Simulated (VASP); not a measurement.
VASP runs on CuCl (zinc blende) share one base input (PBE GGA, plane waves, VASP's PBE PAW potentials (set 64)) and change the settings named in each case.

File POSCAR:
```
CuCl
2.75910
  0.0000000000   1.0000000000   1.0000000000
  1.0000000000   0.0000000000   1.0000000000
  1.0000000000   1.0000000000   0.0000000000
Cu Cl
1 1
Cart
  0.0000000000   0.0000000000   0.0000000000
  0.5000000000   0.5000000000   0.5000000000
```

INCAR:
```
SYSTEM = CuCl
PREC = Accurate
ENCUT = 400
EDIFF = 1E-6
NELM = 100
ALGO = Normal
LREAL = .FALSE.
LASPH = .TRUE.
ISMEAR = 0
SIGMA = 0.05
GGA = PE
LMAXMIX = 4
LWAVE = .FALSE.
LCHARG = .FALSE.
ISIF = 2
```

**KPOINTS**
```
Automatic
0
gamma
 8 8 8
```

POTCAR, in this order: Cu Cl (PBE.64 set). Program: vasp_std.

```tsv
change	E(σ→0) (eV/atom)	pressure (GPa)	gap on the mesh (eV)	−TS (eV)
base run	-3.1646	-2.39	0.44	0.0000
ISMEAR = -1, SIGMA = 0.5	…	…	0.00	…
SIGMA = 0.2	-3.1645	-2.38	0.44	-0.0004
SIGMA = 0.01	-3.1646	-2.39	0.44	0.0000
ISMEAR = 2, SIGMA = 0.1	-3.1646	-2.39	0.44	0.0004
ISMEAR = -1, SIGMA = 0.2	-3.1626	-2.31	0.00	-0.0173
SIGMA = 0.5	-3.1634	-2.34	0.00	-0.0096
ISMEAR = -5, SIGMA removed	-3.1646	-2.39	0.44	0.0000
ISMEAR = -4, SIGMA removed	-3.1646	-2.39	0.44	0.0000
```

A gap of 0.00 here means that broad smearing left levels partly filled on both sides of the gap, so none could be read from the occupations. It doesn't mean that the bands closed.

Question: Fill in the missing entries.

Answer: 
- ISMEAR = -1, SIGMA = 0.5, E(σ→0) (eV/atom): -3.1280
- ISMEAR = -1, SIGMA = 0.5, pressure (GPa): -0.88
- ISMEAR = -1, SIGMA = 0.5, −TS (eV): -0.3770

Left out are runs that ran out of time, are held back, or changed the cell or the kind of run, fixed moments of cells without a moment, rows past the twelfth, gaps on odd meshes, pressures of charged cells and columns that move by less than the noise.

The compound is CuCl in the zinc blende structure. The cell was not relaxed at this level.
